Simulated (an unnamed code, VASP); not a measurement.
## Cross-check of ZnO between VASP and the unnamed code

Aim: how closely do two programs agree when they are given the same cell, functional and k mesh? The cell is taken from a series of runs on this material, whose earlier steps may have relaxed, scaled, displaced or heated it; both programs get it as it stands.

Program: the unnamed code. Level of theory: plane waves, with VASP 6.6.1 beside it; PBE0. Results are calculated unless marked as measured.

### 1. The starting structure

It takes space group P6_3mc (No. 186, hexagonal). Conventional cell: a = 3.250 Å, b = 3.250 Å, c = 5.207 Å, α = 90.00°, β = 90.00°, γ = 120.00°. Nearest to Zn lie 4 O at 1.97 to 1.99 Å. Nearest to O lie 4 Zn at 1.97 to 1.99 Å. Farther neighbours and most contacts between anions are not listed.

Coordinates:

```cif
data_structure
_symmetry_space_group_name_H-M 'P6_3mc'
_symmetry_Int_Tables_number 186
_cell_length_a 3.2500
_cell_length_b 3.2500
_cell_length_c 5.2070
_cell_angle_alpha 90.000
_cell_angle_beta 90.000
_cell_angle_gamma 120.000
_cell_volume 47.63
loop_
_atom_site_label
_atom_site_type_symbol
_atom_site_symmetry_multiplicity
_atom_site_Wyckoff_symbol
_atom_site_fract_x
_atom_site_fract_y
_atom_site_fract_z
_atom_site_occupancy
Zn1 Zn 2 b 0.66667 0.33333 0.00000 1
O1 O 2 b 0.66667 0.33333 0.38200 1
```

### 2. The unnamed code: single point, PBE0

The unnamed code runs on its default PAW (the set named soft_2) files.

With cell and atoms fixed, the geometry can't cause a difference; cores, projectors, grids and the points listed under the comparison can.

File input.yaml:

```yaml
crystal:
  lattice:
    - [3.25, 0.0, 0.0]
    - [0.0, 5.207, 0.0]
    - [0.0, 0.0, 5.6291651246]
  atoms:
    - { symbol: Zn, position: [0.5, 0.0, 0.0] }
    - { symbol: O, position: [0.5, 0.382, 0.0] }
    - { symbol: Zn, position: [0.0, 0.5, 0.1666666672] }
    - { symbol: O, position: [0.0, 0.882, 0.1666666672] }
    - { symbol: Zn, position: [0.0, 0.0, 0.5000000001] }
    - { symbol: O, position: [0.0, 0.382, 0.5000000001] }
    - { symbol: Zn, position: [0.5, 0.5, 0.6666666673] }
    - { symbol: O, position: [0.5, 0.882, 0.6666666673] }
hamiltonian:
  xc: pbe0
  pseudopotentials: { kind: paw, frozen_core: stored }
kpoints:
  mp_grid: { grid: [6, 4, 4] }
scf:
  occupations: { method: fixed }
  convergence: { dr2_threshold: 1.0e-09 }
output:
  eigenvalues: true
checkpoint:
  write: pbe0.b.run
  compress: false
  write_wavefunctions: false
```

On the command line:

```sh
$ dft run input.yaml --threads 8 --pin off --max-ram 16384MiB --backend cpu --events-out ev --progress --plain --runs-dir out
```

Numbers of over 12 decimals in the logs are rounded to 6 here.

Output:

```text
Engine: dft, x86_64-unknown-linux-gnu
Pseudopotentials: kind: paw
Pseudopotential: Zn, paw, valence charge 12, recommended cutoff 420 eV (normal), Zn.paw
Pseudopotential: O, paw, valence charge 6, recommended cutoff 420 eV (normal), O.paw
Functional definition: PBE0
  parameter a = 0.25
  parameter kappa = 0.804
  parameter beta = 0.066725
  exchange = (1 - a)*pbe_x(kappa = kappa, mu = beta*pi^2/3) + a*exact_x
  correlation = pbe_c(beta = beta)
davidson cushion auto → on  (no smearing: the cushion is to keep the highest requested band from converging to the state above it; pin scf.eigensolver.cushion to override)
Crystal: 8 atoms, lattice volume = 95.261 Å³
Basis set: ecut = 420 eV, 1865 PW (Γ)
Bands: 44, of which v1, the nominal top of the filled ones, is band 36 counted from 1 (35 counted from 0)
Symmetry: 8 space group operations
Space group: P63mc (ITA 186), of the structure as read, at distance tolerance 4.6e-5 Å
k-points: 36 of 96 (time reversal used)
Non-local potential: Zn, projectors of the file, l = 0: 2, l = 1: 2, l = 2: 3, l = 3: 1
Non-local potential: O, projectors of the file, l = 0: 2, l = 1: 2, l = 2: 1
PAW form: soft (Blöchl's): semilocal exchange-correlation on the pseudo side does not see the compensation charge
PAW frozen core: Zn, as the file was generated: the input asks for it (`frozen_core: stored`)
PAW frozen core: O, as the file was generated: the input asks for it (`frozen_core: stored`)
PAW one-centre angular grid: Zn, 590 points (default); XC on 64 Gauss nodes
PAW one-centre angular grid: O, 110 points (default); XC on 64 Gauss nodes
Initial density: superposition of atomic densities (neutral atoms: chi_scale 0, normalization atom), corrected by the library's trained network
Initial wavefunctions: pseudopotential atomic-orbital guess
Functional: x = pbe(κ = 0.804, μ = 0.219515), c = pbe(β = 0.066725), warm-up for x = 0.75 pbe(κ = 0.804, μ = 0.219515) + 0.25 exact, c = pbe(β = 0.066725)
SCF iter   1: F=—  HF=-15547.331974 eV  |F-HF|=—  |Δ(HF+E_count)|=         —  Δρ=6.88e-4  dr2=1.46e-4  ethr=1.77e-3  ⟨swp⟩=8.3  Hψ=7795  notcnv=0
preconditioner: auto → none  [insulator: Δε(μ)=0.804 eV  Ē_g=12.665 eV  n_scr=34 (ndim 8)  ℏωp=32.3 eV  f_vac=0.036]
SCF iter   2: F=-15547.334106 eV  HF=-15547.333896 eV  |F-HF|=2.11e-4  |Δ(HF+E_count)|=   1.92e-3  Δρ=3.75e-4  dr2=3.71e-5  ethr=2.03e-7  ⟨swp⟩=6.8  Hψ=7336  notcnv=0  defer=18
SCF 1 stopped early in 2 iterations: F = -15547.334106 eV  dr2 = 3.71e-5
  greatest PAW one-centre occupation: 0.987 electrons in one spin orbital (limit 2), on the Zn atom at site 4 (counted from 0), in its partial waves of l = 2
Initial density: handed on by an earlier stage of this run
Initial wavefunctions: those handed on with the density
Functional: x = 0.75 pbe(κ = 0.804, μ = 0.219515) + 0.25 exact, c = pbe(β = 0.066725)
Frozen-core exchange: fock
SCF iter   1: F=—  HF=-15547.486253 eV  |F-HF|=—  |Δ(HF+E_count)|=         —  Δρ=2.44e-2  dr2=3.10e-1  ethr=5.15e-7  ⟨swp⟩=7.8  Hψ=9364  notcnv=0
preconditioner: auto → none  [insulator: Δε(μ)=3.201 eV  Ē_g=16.435 eV  n_scr=34 (ndim 8)  ℏωp=32.3 eV  f_vac=0.037]
SCF iter   2: F=—  HF=-15547.389915 eV  |F-HF|=—  |Δ(HF+E_count)|=   9.63e-2  Δρ=4.10e-3  dr2=1.57e-2  ethr=5.15e-7  ⟨swp⟩=5.1  Hψ=7624  notcnv=0
SCF iter   3: F=—  HF=-15547.437843 eV  |F-HF|=—  |Δ(HF+E_count)|=   4.79e-2  Δρ=5.90e-3  dr2=1.78e-2  ethr=5.15e-7  ⟨swp⟩=5.0  Hψ=6756  notcnv=0
SCF iter   4: F=—  HF=-15547.434909 eV  |F-HF|=—  |Δ(HF+E_count)|=   2.93e-3  Δρ=2.15e-3  dr2=2.11e-3  ethr=5.15e-7  ⟨swp⟩=4.0  Hψ=6032  notcnv=0
SCF iter   5: F=—  HF=-15547.438091 eV  |F-HF|=—  |Δ(HF+E_count)|=   3.18e-3  Δρ=1.36e-3  dr2=1.23e-3  ethr=5.15e-7  ⟨swp⟩=4.0  Hψ=5690  notcnv=0
SCF iter   6: F=—  HF=-15547.437734 eV  |F-HF|=—  |Δ(HF+E_count)|=   3.57e-4  Δρ=5.22e-4  dr2=2.83e-4  ethr=5.15e-7  ⟨swp⟩=3.9  Hψ=5154  notcnv=0
iter 7 solved again at ethr=1.98e-9 eV; its pass at ethr=3.23e-7 eV (dr2=1.42e-6 eV) is discarded
SCF iter   7: F=-15547.437659 eV  HF=-15547.437660 eV  |F-HF|=5.44e-7  |Δ(HF+E_count)|=   7.43e-5  Δρ=4.37e-5  dr2=1.06e-5  ethr=1.98e-9  ⟨swp⟩=4.0  Hψ=8945  notcnv=0
eigensolver tolerance schedule: the retry pair's looser diagonalisation over-reported the residual by 0.21 of it (diagonalisation noise at 0.21 of the residual, at the tolerance the schedule requests for it); recorded, not acted on — ethr = c·dr2/N_el stays at c = 1.0e-1
SCF 2 stopped early in 7 iterations: F = -15547.437659 eV  dr2 = 1.06e-5
  greatest PAW one-centre occupation: 0.989 electrons in one spin orbital (limit 2), on the Zn atom at site 6 (counted from 0), in its partial waves of l = 2
hybrid outer 1: dexx = +6.579e-2 eV, tail = 2.06e-4 eV
Frozen-core exchange: fock
SCF iter   1: F=—  HF=-15547.435377 eV  |F-HF|=—  |Δ(HF+E_count)|=         —  Δρ=1.19e-4  dr2=9.08e-6  ethr=1.43e-6  ⟨swp⟩=3.1  Hψ=3731  notcnv=0
preconditioner: auto → none  [insulator: Δε(μ)=3.195 eV  Ē_g=16.205 eV  n_scr=34 (ndim 8)  ℏωp=32.3 eV  f_vac=0.047]
iter 2 solved again at ethr=2.18e-10 eV; its pass at ethr=1.12e-8 eV (dr2=1.57e-7 eV) is discarded
SCF iter   2: F=—  HF=-15547.435380 eV  |F-HF|=—  |Δ(HF+E_count)|=   3.82e-6  Δρ=1.78e-5  dr2=9.26e-7  ethr=2.18e-10  ⟨swp⟩=2.3  Hψ=9463  notcnv=0
SCF iter   3: F=—  HF=-15547.435384 eV  |F-HF|=—  |Δ(HF+E_count)|=   3.60e-6  Δρ=1.93e-5  dr2=2.67e-7  ethr=2.17e-10  ⟨swp⟩=4.5  Hψ=6550  notcnv=0  defer=4
SCF iter   4: F=—  HF=-15547.435384 eV  |F-HF|=—  |Δ(HF+E_count)|=   1.40e-7  Δρ=3.06e-6  dr2=1.58e-8  ethr=2.17e-10  ⟨swp⟩=4.0  Hψ=5305  notcnv=0
SCF iter   5: F=—  HF=-15547.435384 eV  |F-HF|=—  |Δ(HF+E_count)|=   9.38e-8  Δρ=4.26e-6  dr2=1.00e-8  ethr=5.70e-12  ⟨swp⟩=5.1  Hψ=5514  notcnv=0  defer=4
SCF iter   6: F=-15547.435384 eV  HF=-15547.435384 eV  |F-HF|=2.07e-10  |Δ(HF+E_count)|=   3.71e-9  Δρ=5.90e-7  dr2=8.25e-10  ethr=5.70e-12  ⟨swp⟩=4.0  Hψ=5632  notcnv=0
SCF 3 converged in 6 iterations: F = -15547.435384 eV  dr2 = 8.25e-10
  greatest PAW one-centre occupation: 0.989 electrons in one spin orbital (limit 2), on the Zn atom at site 4 (counted from 0), in its partial waves of l = 2
hybrid outer 2: dexx = +3.421e-6 eV, tail = 7.44e-8 eV, Δε = 5.08e-3 eV (about 1.29e-4 eV left of the loop's levels)
the search or the solves at the SCF's close seem to have found levels that the self-consistency loop had missed (the run counts 1). By its estimate they hold under 1e-12 electrons; where the run keeps them, the occupations were computed again with them
hybrid SCF converged: 2 outer / 13 inner (+2 warm-up), last move |dexx| = 3.42e-6 eV, tail = 7.44e-8 eV
Stability not checked: this state was not tested for a lower state beside it, because the functional holds exact exchange (a hybrid, or Hartree-Fock), whose exchange loop this test does not read (fock_operator; see scf.lower_state_search)
Free energy (F): -15547.435383 eV
Frozen-core exchange: fock
Harris-Foulkes:  -15547.435383 eV  (|F-HF|=2.07e-10)
Internal energy: -15547.435383 eV  (E = F + TS)
E sigma→0 (E₀):  -15547.435383 eV
Fermi energy:    5.541938 eV
--- Per-component energies (eV) ---
  E_band       = -46.930822
  E_kinetic    = 1226.600736
  E_local      = -8051.470084  (includes V_loc(G=0)·N_el)
  E_nonlocal   = 2689.097870
  E_hartree    = 3328.206403
  E_xc         = -644.871996
  E_vxc        = -446.546934  (∫ρ·V_xc dr)
  E_exx        = -275.339734  (= α·E_x^exact, valence–valence)
  E_paw        = -7895.739873  (= ΣΔE_a)
  E_vpaw       = -1570.353463  (= ΣTr[D̂ρ^β])
  E_aug_tail   = 0.008371  (compensation charges beyond the density's cutoff)
  E_ewald      = -5923.927077
  E_smearing   = -0.000000  (= −TS)
  E_closure    = -0.000000  (closes the sum)
  Σ components = -15547.435383   (vs F -15547.435383, Δ=0.00e0)
--- Band table (eV; the first three rows and the last of 36) ---
  k-point 0: bands = [... 32 lower, 4.6881, 5.4649, 5.5401, 5.5419, 8.7380, 13.4944, 14.0990, 14.9739, ... 4 higher]
  k-point 1: bands = [... 32 lower, 4.7712, 4.7870, 5.3471, 5.4142, 9.6681, 12.9541, 14.1589, 15.8505, ... 4 higher]
  k-point 2: bands = [... 32 lower, 4.9989, 4.9989, 5.1006, 5.1006, 11.3061, 11.3061, 15.4654, 15.4654, ... 4 higher]
  k-point 35: bands = [... 32 lower, 4.1005, 4.1005, 4.1005, 4.1005, 13.8373, 13.8373, 13.8373, 13.8373, ... 4 higher]
```

The job ended after 29 s (8 threads of Intel Xeon at 2.70GHz, shared host; peak memory 3.2 GiB).

Reading the cycles: dr2 is the Hartree energy of the density residual (eV), the measure of convergence; HF is the Harris–Foulkes estimate of the energy, which meets the free energy F at convergence.

### 3. VASP: single point, PBE0

The same cell, functional and mesh now go to VASP, with its own data sets.

Lines of VASP's logs that name or quote its potential files are left out.

The run reads the wave functions of an earlier VASP run, which isn't shown here.

File INCAR:

```
SYSTEM = ZnO
PREC = Accurate
ENCUT = 520
EDIFF = 1E-06
NELM = 100
ISMEAR = 0
SIGMA = 0.01
LREAL = .FALSE.
ALGO = Normal
LHFCALC = .TRUE.
AEXX = 0.25
GGA = PE
LASPH = .TRUE.
NBANDS = 44
PRECFOCK = Fast
LORBIT = 11
LWAVE = .FALSE.
LCHARG = .FALSE.
KPAR = 8
NCORE = 2
ISIF = 2
```

File POSCAR:

```
ZnO
1.0
    3.2500000000      0.0000000000      0.0000000000
    0.0000000000      5.2070000000      0.0000000000
    0.0000000000      0.0000000000      5.6291651246
Zn O
4 4
Direct
    0.5000000000      0.0000000000      0.0000000000
    0.0000000000      0.5000000000      0.1666666672
    0.0000000000      0.0000000000      0.5000000001
    0.5000000000      0.5000000000      0.6666666673
    0.5000000000      0.3820000000      0.0000000000
    0.0000000000      0.8820000000      0.1666666672
    0.0000000000      0.3820000000      0.5000000001
    0.5000000000      0.8820000000      0.6666666673
```

File KPOINTS:

```
Automatic mesh
0
Gamma
6 4 4
0 0 0
```

Potentials, in the order of the species: Zn and O (PBE family, release 64).

On the command line:

```sh
$ mpirun -np 16 vasp_std
```

Output:

```text
[banner, memory and clock lines left out]
running   16 mpi-ranks, on    1 nodes
 distrk:  each k-point on    2 cores,    8 groups
 distr:  one band on    2 cores,    1 groups

 POSCAR found type information on POSCAR ZnO
 POSCAR found :  2 types and       8 ions
 LDA part: xc-table for (Slater+PW92), standard interpolation
 found WAVECAR, reading the header
 POSCAR, INCAR and KPOINTS ok, starting setup
 FFT: planning ... GRIDC
 FFT: planning ... GRID_SOFT
 FFT: planning ... GRID
 reading WAVECAR
 the WAVECAR file was read successfully
 initial charge from wavefunction
 entering main loop
       N       E                     dE             d eps       ncg     rms          rms(c)
DAV:   1    -0.477481366780E+02   -0.47748E+02   -0.24538E+00  3880   0.411E+01    0.322E+00
DAV:   2    -0.477456022599E+02    0.25344E-02   -0.10963E+00  3672   0.132E+01    0.116E+00
DAV:   3    -0.477471948804E+02   -0.15926E-02   -0.10262E-01  3988   0.414E+00    0.622E-01
DAV:   4    -0.477478491880E+02   -0.65431E-03   -0.14347E-02  3432   0.761E-01    0.352E-01
DAV:   5    -0.477473166152E+02    0.53257E-03   -0.46730E-04  4280   0.278E-01    0.207E-01
DAV:   6    -0.477471175297E+02    0.19909E-03   -0.14684E-04  4240   0.139E-01    0.123E-01
DAV:   7    -0.477470578601E+02    0.59670E-04   -0.56228E-05  3588   0.534E-02    0.734E-02
DAV:   8    -0.477470380272E+02    0.19833E-04   -0.12756E-05  3004   0.299E-02    0.427E-02
DAV:   9    -0.477470308454E+02    0.71817E-05   -0.33060E-06  2800   0.149E-02    0.252E-02
DAV:  10    -0.477470281475E+02    0.26979E-05   -0.16460E-06  2132   0.970E-03    0.149E-02
DAV:  11    -0.477470270098E+02    0.11376E-05   -0.56586E-07  1832   0.604E-03    0.895E-03
DAV:  12    -0.477470264696E+02    0.54025E-06   -0.27700E-07  1664   0.428E-03
   1 F= -.47747026E+02 E0= -.47747026E+02  d E =-.999849E-69
```

From OUTCAR (step 3):

```text
ion  position               nearest neighbor table
   1  0.500  0.000  0.000-   8 1.97   6 1.97   6 1.97   5 1.99
   2  0.000  0.500  0.167-   7 1.97   5 1.97   5 1.97   6 1.99
   3  0.000  0.000  0.500-   6 1.97   8 1.97   8 1.97   7 1.99
   4  0.500  0.500  0.667-   5 1.97   7 1.97   7 1.97   8 1.99
   5  0.500  0.382  0.000-   4 1.97   2 1.97   2 1.97   1 1.99
   6  0.000  0.882  0.167-   3 1.97   1 1.97   1 1.97   2 1.99
   7  0.000  0.382  0.500-   2 1.97   4 1.97   4 1.97   3 1.99
   8  0.500  0.882  0.667-   1 1.97   3 1.97   3 1.97   4 1.99

  LATTYP: Found a simple orthorhombic cell.
 ALAT       =     3.2500000000
 B/A-ratio  =     1.6021538462
 C/A-ratio  =     1.7320508076

 Subroutine GETGRP returns: Found  4 space group operations
 (whereof  2 operations were pure point group operations)

The static configuration has the point symmetry C_1h.
 The point group associated with its full space group is C_2v.

 Found     36 irreducible k-points:

   k-points           NKPTS =     36   k-points in BZ     NKDIM =     96   number of bands    NBANDS=     44

   dimension x,y,z NGX =    24 NGY =   40 NGZ =   42
   dimension x,y,z NGXF=    48 NGYF=   80 NGZF=   84

   ENCUT  =  520.0 eV  38.22 Ry    6.18 a.u.   6.04  9.68 10.47*2*pi/ulx,y,z

   NELECT =      72.0000    total number of electrons

 k-points in reciprocal lattice and weights: Automatic mesh
   0.00000000  0.00000000  0.00000000       0.010
   0.16666667  0.00000000  0.00000000       0.021
   0.33333333  0.00000000  0.00000000       0.021
   0.50000000  0.00000000  0.00000000       0.010
   0.00000000  0.25000000  0.00000000       0.021
   0.16666667  0.25000000  0.00000000       0.042
   0.33333333  0.25000000  0.00000000       0.042
   0.50000000  0.25000000  0.00000000       0.021
   0.00000000  0.50000000  0.00000000       0.010
[...]
0.33333333  0.50000000  0.50000000       0.021
   0.50000000  0.50000000  0.50000000       0.010

  exchange ACFDT corr.  =         0.00000000  see jH, gK, PRB 81, 115126

 average (electrostatic) potential at core
       1 -27.8820       2 -27.8820       3 -27.8820       4 -27.8820       5 -66.4535
       6 -66.4535       7 -66.4535       8 -66.4535

 E-fermi :  -0.3312

 k-point     1 :       0.0000    0.0000    0.0000
  band No.  band energies     occupation
    ...
     32      -1.3119      2.00000
     33      -1.3109      2.00000
     34      -0.5326      2.00000
     35      -0.4570      2.00000
     36      -0.4533      2.00000
     37       2.7180      0.00000
     38       7.4612      0.00000
     39       8.0730      0.00000
     40       8.9527      0.00000
     41       9.7198      0.00000
    ...

 k-point     2 :       0.1667    0.0000    0.0000
  band No.  band energies     occupation
    ...
     32      -1.8070      2.00000
     33      -1.7237      2.00000
     34      -1.3114      2.00000
     35      -0.6875      2.00000
     36      -0.6407      2.00000
     37       3.8903      0.00000
     38       8.3259      0.00000
     39       8.8283      0.00000
     40       9.6275      0.00000
     41       9.7346      0.00000
    ...

 k-point     3 :       0.3333    0.0000    0.0000
  band No.  band energies     occupation
    ...
     32      -2.5584      2.00000
     33      -2.3718      2.00000
     34      -2.2843      2.00000
     35      -1.1949      2.00000
     36      -1.1279      2.00000
     37       5.9186      0.00000
     38       9.7247      0.00000
     39       9.8633      0.00000
     40      10.1978      0.00000
     41      10.1978      0.00000
    ...

  Total        0.8037576      0.7927939      0.8050044      0.0000000      0.0000000      0.0000000
  in kB       13.5182580     13.3338626     13.5392288      0.0000000      0.0000000      0.0000000
  external PRESSURE =      13.4637831 kB  Pullay stress =       0.0000000 kB

  energy-cutoff  :      520.00
  volume of cell :       95.26
      direct lattice vectors                 reciprocal lattice vectors
     3.250000000  0.000000000  0.000000000     0.307692308  0.000000000  0.000000000
     0.000000000  5.207000000  0.000000000     0.000000000  0.192049165  0.000000000
     0.000000000  0.000000000  5.629165125     0.000000000  0.000000000  0.177646237

 POSITION                                       TOTAL-FORCE (eV/Angst)
 -----------------------------------------------------------------------------------
      1.62500      0.00000      0.00000         0.000000      0.027548      0.000204
      0.00000      2.60350      0.93819        -0.000000      0.027548     -0.000204
      0.00000      0.00000      2.81458         0.000000      0.027548      0.000204
      1.62500      2.60350      3.75278         0.000000      0.027548     -0.000204
      1.62500      1.98907      0.00000        -0.000000     -0.027548     -0.000057
      0.00000      4.59257      0.93819        -0.000000     -0.027548      0.000057
      0.00000      1.98907      2.81458        -0.000000     -0.027548     -0.000057
      1.62500      4.59257      3.75278        -0.000000     -0.027548      0.000057
 -----------------------------------------------------------------------------------
    total drift:                               -0.000001     -0.000770      0.000028

  FREE ENERGIE OF THE ION-ELECTRON SYSTEM (eV)
  ---------------------------------------------------
  free  energy   TOTEN  =       -47.7470264696 eV

  energy  without entropy=      -47.7470264696  energy(sigma->0) =      -47.74702647

 total charge
# of ion       s       p       d       tot
------------------------------------------
    1        0.424   0.482   9.938  10.843
    2        0.424   0.482   9.938  10.843
    3        0.424   0.482   9.938  10.843
    4        0.424   0.482   9.938  10.843
    5        1.550   3.499   0.000   5.049
    6        1.550   3.499   0.000   5.049
    7        1.550   3.499   0.000   5.049
    8        1.550   3.499   0.000   5.049
--------------------------------------------------
tot          7.895  15.923  39.751  63.569

[... 3 further parts left out ...]
```

The run ends at a pressure of 1.35 GPa, with forces up to 0.028 eV/Å.

### 4. Comparison

Known differences besides the potentials themselves: exact exchange at q = 0 is treated differently, which shows on coarse meshes; fixed occupations in the unnamed code, narrow Gaussian smearing in VASP; the cutoff is 420 eV in the unnamed code and 520 eV in VASP; VASP takes a coarser grid for exact exchange (PRECFOCK = Fast). Total energies have different zeros and are not compared.

The two programs side by side:

```csv
quantity,unnamed code,VASP,difference
gap on the k mesh (eV),3.196,3.171,+0.025
```

A gap on the mesh is an upper bound, since the band edges may lie between its points.

### 5. Summary of results

```json
{
 "difference in gap on the k mesh (single point, PBE0)": "0.025 eV"
}
```

The difference in gap on the k mesh is 0.025 eV (single point, PBE0), within the 0.08 eV picked in this series as the mark of a large difference. How closely two codes agree says nothing of how well the functional describes the real material.

[Lines on the potential files, build, host, timing and source positions are cut from VASP's logs without a mark.]

[Logs are printed without paths, hosts, clocks, repeated set-up lines and the standing remarks that a program may print on its own settings, such as how far it seeks lower states.]

[Hosts, paths, dates, database ids (printed as entryN), source tags and the programs' standing remarks are cut or masked in the printed files.]

[VASP runs that did not converge can be left out without a line of their own.]
